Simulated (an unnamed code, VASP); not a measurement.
# GaSb in two plane-wave programs, part 3 of 3

Wanted: the spread between two codes on one cell, functional and k mesh. The cell is taken from a series of runs on this material, whose earlier steps may have relaxed, scaled, displaced or heated it; both programs get it as it stands.

VASP 6.6.1 and the unnamed code.

So far: unnamed code: zone-centre phonons, LDA, pair 1; Side by side; VASP: zone-centre phonons, LDA, pair 2; the unnamed code: zone-centre phonons, LDA, pair 2; Differences; the unnamed code: zone-centre phonons, LDA, pair 3.

**9. VASP: zone-centre phonons, LDA, pair 3**

Level of this step: LDA; plane waves and PAW (Ga_d, Sb) (VASP).

The same cell, functional (in two slightly different forms) and mesh now go to VASP, with its own data sets.

Contents of INCAR:

```
SYSTEM = GaSb
PREC = Accurate
ENCUT = 500
EDIFF = 1E-08
NELM = 120
ISMEAR = 0
SIGMA = 0.01
LREAL = .FALSE.
ALGO = Normal
GGA = PW92
NBANDS = 15
LORBIT = 11
LWAVE = .FALSE.
LCHARG = .FALSE.
ISIF = 2
IBRION = 8
LASPH = .TRUE.
GGA_COMPAT = .FALSE.
EFERMI = MIDGAP
NELMDL = -8
KPAR = 2
```

Contents of POSCAR:

```
GaSb
1.0
    4.3966629406      0.0000000000      0.0000000000
   -2.1983314703      3.6967201926      0.0000000000
    0.0000000000      0.0000000000     25.2000000000
Ga Sb
1 1
Direct
    0.3316760683      0.6633521366      0.4091325517
    0.6683239317      0.3366478634      0.3845182420
```

Contents of KPOINTS:

```
Automatic mesh
0
Gamma
9 9 1
0 0 0
```

The projector-augmented-wave data sets are Ga_d and Sb (LDA family, release 64).

Command:

```console
> mpirun -np 2 vasp_std
```

Numbers of over 12 decimals in the logs are rounded to 6 here.

Log:

```text
[... set-up lines as in an earlier step ...]
 entering main loop
       N       E                     dE             d eps       ncg     rms          rms(c)
DAV:   1     0.689193179439E+02    0.68919E+02   -0.66355E+03   934   0.799E+02
DAV:   2    -0.207084401363E+01   -0.70990E+02   -0.69126E+02   912   0.164E+02
DAV:   3    -0.759944565104E+01   -0.55286E+01   -0.55061E+01   974   0.482E+01
DAV:   4    -0.779201929564E+01   -0.19257E+00   -0.19249E+00  1058   0.107E+01
[...]
DAV:  26    -0.760374922051E+01   -0.54119E-07   -0.13702E-10   641   0.736E-05    0.110E-05
DAV:  27    -0.760374924363E+01   -0.23116E-07    0.28610E-10   718   0.482E-05    0.554E-06
DAV:  28    -0.760374924822E+01   -0.45879E-08    0.47448E-10   725   0.297E-05
   1 F= -.76037492E+01 E0= -.76037492E+01  d E =0.000000E+00
 Linear response reoptimize wavefunctions to high precision
DAV:   1    -0.760374925139E+01   -0.31710E-08    0.52471E-10   830   0.198E-05
DAV:   2    -0.760374925136E+01    0.30013E-10    0.53877E-10   697   0.108E-05
 Linear response DOF=           6
 Linear response progress:
[...]
RMM:   8    -0.263537010557E-01   -0.31802E-06   -0.20950E-08  1556   0.108E-03    0.675E-05
RMM:   9    -0.263538854908E-01   -0.18444E-06   -0.34318E-08  1658   0.432E-04    0.248E-05
RMM:  10    -0.263538767997E-01    0.86911E-08   -0.46452E-09  1529   0.185E-04    0.120E-05
 first order change of Fermi-energy  -0.41946E-02
 force on displaced ion       2 direction 2 :  -0.000  -9.171   0.082
 Linear response progress:
  Degree of freedom:   6/  6
       N       E                     dE             d eps       ncg     rms          rms(c)
RMM:   1    -0.433792284215E-01   -0.43379E-01    0.29552E-02  1428   0.119E+00
RMM:   2    -0.435066344180E-01   -0.12741E-03   -0.23391E-03  1438   0.277E-01    0.420E-02
RMM:   3    -0.434740973074E-01    0.32537E-04   -0.16791E-04  1547   0.843E-02    0.205E-02
RMM:   4    -0.434373984723E-01    0.36699E-04   -0.34228E-05  1552   0.373E-02    0.738E-03
[...]
RMM:  15    -0.434176178051E-01    0.12702E-07   -0.78656E-10  1522   0.569E-05    0.878E-06
RMM:  16    -0.434176291977E-01   -0.11393E-07   -0.11605E-09  1508   0.615E-05    0.365E-06
RMM:  17    -0.434176391831E-01   -0.99854E-08   -0.50727E-10  1522   0.256E-05    0.257E-06
 first order change of Fermi-energy  -0.12040E+01
 force on displaced ion       2 direction 3 :   0.000   0.087  -2.375
 Linear response finished
```

Parts of OUTCAR (step 9):

```text
  Total       -1.1586015     -0.3788502      0.0034757      0.0000000     -0.0006042      0.0000000
  in kB       -4.5321512     -1.4819643      0.0135962      0.0000000     -0.0023637      0.0000000
  external PRESSURE =      -2.0001731 kB  Pullay stress =       0.0000000 kB

 POSITION                                       TOTAL-FORCE (eV/Angst)
 -----------------------------------------------------------------------------------
      0.00000      2.45223     10.31014        -0.000000     -0.001092      0.010402
      2.19833      1.24449      9.68986         0.000000      0.001092     -0.010402
 -----------------------------------------------------------------------------------
    total drift:                               -0.000001      0.000117      0.000357

[... 1 part as in an earlier step ...]

[... 1 further part left out ...]
```

**10. Comparison**

What differs besides the data sets and the points named for the pairs above, as far as they apply: the data sets hold 28 valence electrons in the unnamed code (on its PAW soft_1 files) and 18 in VASP. Total energies have different zeros and are not compared.

The two programs side by side:

```
             quantity  unnamed  VASP  difference
optical mode 1 (cm⁻¹)   122.5  120.0     +2.03 %
optical mode 2 (cm⁻¹)   231.2  233.4     -0.90 %
optical mode 3 (cm⁻¹)   235.2  237.5     -1.00 %
```

Modes are paired by rising frequency, not by their patterns, so a pair may set unlike modes beside each other; they are those without the splitting of longitudinal modes. Where the cell holds vacuum, a pressure given here is an average over it and none of the material.

**11. Summary of results**

```
r.m.s. difference of the optical zone-centre modes, each program's sorted by frequency (zone-centre phonons, LDA, pair 1) : 2.1 cm⁻¹
difference in optical mode 1 (zone-centre phonons, LDA, pair 1)                                                           : +1.6 %
r.m.s. difference of the optical zone-centre modes, each program's sorted by frequency (zone-centre phonons, LDA, pair 2) : 2.2 cm⁻¹
difference in optical mode 1 (zone-centre phonons, LDA, pair 2)                                                           : +1.6 %
r.m.s. difference of the optical zone-centre modes, each program's sorted by frequency (zone-centre phonons, LDA, pair 3) : 2.3 cm⁻¹
difference in optical mode 1 (zone-centre phonons, LDA, pair 3)                                                           : +2.0 %
```

The r.m.s. difference of the optical zone-centre modes, each program's sorted by frequency is 2.1 cm⁻¹ (zone-centre phonons, LDA, pair 1). The data sets hold unlike numbers of valence electrons (28 in the unnamed code and 18 in VASP), so part of the differences may come from the potentials. Among the rows given in per cent, the largest difference of the zone-centre phonons, LDA, pair 1 pair is in optical mode 1, +1.6 %. Among the rows given in per cent, the largest difference of the zone-centre phonons, LDA, pair 2 pair is in optical mode 1, +1.6 %. Among the rows given in per cent, the largest difference of the zone-centre phonons, LDA, pair 3 pair is in optical mode 1, +2.0 %. 1 further pair of this series is not shown here. Such differences can come from data sets, numerical settings and the points named under the comparisons, not from the functional's error against experiment.

[Lines on the potential files, build, host, timing and source positions are cut from VASP's logs without a mark.]

[Logs are printed without paths, hosts, clocks, repeated set-up lines and the standing remarks that a program may print on its own settings, such as how far it seeks lower states.]

[Hosts, paths, dates, database ids (printed as entryN), source tags and the programs' standing remarks are cut or masked in the printed files.]

[VASP runs that did not converge can be left out without a line of their own.]
